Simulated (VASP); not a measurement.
# SbClF₂: screened Coulomb integrals of an active space by constrained RPA

SbClF₂, molecule in box, 4 atoms in the cell.

| Functional | Screened Coulomb integral, mean over all pairs of target states (eV) | Bare Coulomb integral, mean over all pairs (eV) | Screened exchange between different states, mean (eV) | Bare exchange between different states, mean (eV) | Time (s) |
|---|---|---|---|---|---|
| LDA | 6.29 | 8.14 | 0.32 | 0.61 | 435 |
| PBE | 6.26 | 8.09 | 0.34 | 0.63 | 458 |
| r2SCAN | 6.49 | 8.20 | 0.38 | 0.69 | 689 |
| PBE0 | 6.64 | 8.08 | 0.43 | 0.71 | 639 |
| HSE06 | 6.50 | 8.09 | 0.42 | 0.71 | 623 |

Limits: the cutoff lies under the usual one of these potentials, so the numbers hold a basis-set error; the molecule sits in a small periodic box, and no larger one was tried.

## Input of the first row

INCAR.step1:
```
ENCUT = 420
PREC = Accurate
ISMEAR = -1
SIGMA = 0.02
LASPH = T
EDIFF = 1E-7
GGA = CA
ALGO = Normal
NELM = 150
LWAVE = T
LCHARG = F
```

INCAR.step2, as INCAR.step1 but for:
```
- ALGO = Normal
- NELM = 150
+ ALGO = Exact
+ NELM = 1
+ NBANDS = 138
+ LOPTICS = T
```

INCAR.step3:
```
ENCUT = 420
PREC = Accurate
ISMEAR = -1
SIGMA = 0.02
LASPH = T
GGA = CA
ALGO = CRPA
NBANDS = 140
ENCUTGW = 90
PRECFOCK = Fast
LOCALIZED_BASIS = BLOCH
LWAVE = F
LCHARG = F
NCRPA_BANDS = 18 19
NTARGET_STATES = 18 19
```

KPOINTS:
```
k-points
0
Gamma
  1 1 1
```

POSCAR:
```
SbClF2
1.0
    7.4400000000      0.0000000000      0.0000000000
    0.0000000000      6.4700000000      0.0000000000
    0.0000000000      0.0000000000      7.9800000000
F Sb Cl
2 1 1
Direct
    0.3666397900      0.4545131500      0.6864411100
    0.6640725800      0.3861205500      0.4845112700
    0.5199731300      0.6138794500      0.5482957400
    0.3359274200      0.6098608900      0.3135588900
```

Commands (each step's output is kept before the next begins):
```
cat potpaw_LDA.64/F_GW/POTCAR potpaw_LDA.64/Sb_d_GW/POTCAR potpaw_LDA.64/Cl_GW/POTCAR > POTCAR
cp INCAR.step1 INCAR
mpirun -np 4 vasp_std > vasp.out
cp INCAR.step2 INCAR
mpirun -np 4 vasp_std > vasp.out
cp INCAR.step3 INCAR
mpirun -np 4 vasp_std > vasp.out
```

Changes of the last row against the first:
```
(all steps)
- GGA = CA
+ GGA = PE
+ LHFCALC = True
+ HFSCREEN = 0.2
- cat potpaw_LDA.64/F_GW/POTCAR potpaw_LDA.64/Sb_d_GW/POTCAR potpaw_LDA.64/Cl_GW/POTCAR > POTCAR
+ cat potpaw_PBE.64/F_GW/POTCAR potpaw_PBE.64/Sb_d_GW/POTCAR potpaw_PBE.64/Cl_GW/POTCAR > POTCAR
```

VASP 6.6.1 took 435 s on 4 cores (Intel Xeon 6975P-C (Granite Rapids)), a shared host.
